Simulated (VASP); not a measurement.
Here is the system:

```xyz
10
Lattice="2.5078 1.4479 4.5226 -2.5078 1.4479 4.5226 0.0000 -2.8957 4.5226" Properties=species:S:1:pos:R:3 pbc="T T T"
Fe     0.0000     0.0000    11.5979
Fe     0.0000     0.0000     1.9698
Fe     0.0000     0.0000     8.7536
Fe     0.0000     0.0000     4.8141
O     -0.7659     1.5692     5.6532
O      0.7659    -1.5692     7.9145
O     -0.9760    -1.4479     5.6532
O      0.9760     1.4479     7.9145
O      1.7419    -0.1213     5.6532
O     -1.7419     0.1213     7.9145
```

The numbers are results of PBE GGA, VASP's PBE PAW potentials (set 64) (plane waves; VASP 6.6.1), not measurements. Run with 400 eV cut-off, 4×4×4 Γ-centred mesh, Gaussian smearing of 0.050 eV, potentials Fe O.

At this cut-off the stress carries a Pulay error, which pulls relaxed volumes low. The run has a spin-polarised start. It ended ferromagnetic and metallic, with about 3 μB on each Fe. Other spin orders were not tried in this run. Real hematite (this structure) is an antiferromagnetic insulator with high-spin Fe, so the forces and stress here belong to the ferromagnetic state, not to the ground state.

Question: Give the force on each atom (eV/Å).

Answer: 
| atom | Fx | Fy | Fz |
|---|---|---|---|
| Fe1 | 0.000 | 0.000 | -0.907 |
| Fe2 | 0.000 | 0.000 | 0.907 |
| Fe3 | 0.000 | 0.000 | 0.907 |
| Fe4 | 0.000 | 0.000 | -0.907 |
| O5 | -0.094 | -0.163 | 0.000 |
| O6 | 0.094 | 0.163 | 0.000 |
| O7 | 0.188 | 0.000 | 0.000 |
| O8 | -0.188 | 0.000 | 0.000 |
| O9 | -0.094 | 0.163 | 0.000 |
| O10 | 0.094 | -0.163 | 0.000 |

Question: Give the stress tensor in GPa (positive for a compressed cell).

Answer: 
```
-8.76   0.00   0.00
 0.00  -8.76   0.00
 0.00   0.00  -7.22
```
The pressure is its mean diagonal, -8.25 GPa.

The structure comes from a computed database's Fe2O3 entry; how it stands against other phases isn't given here. The cell was not relaxed at this level. The k-mesh is coarse (spacing up to 0.38 per Å, 2π included), so the numbers may not be converged in it.
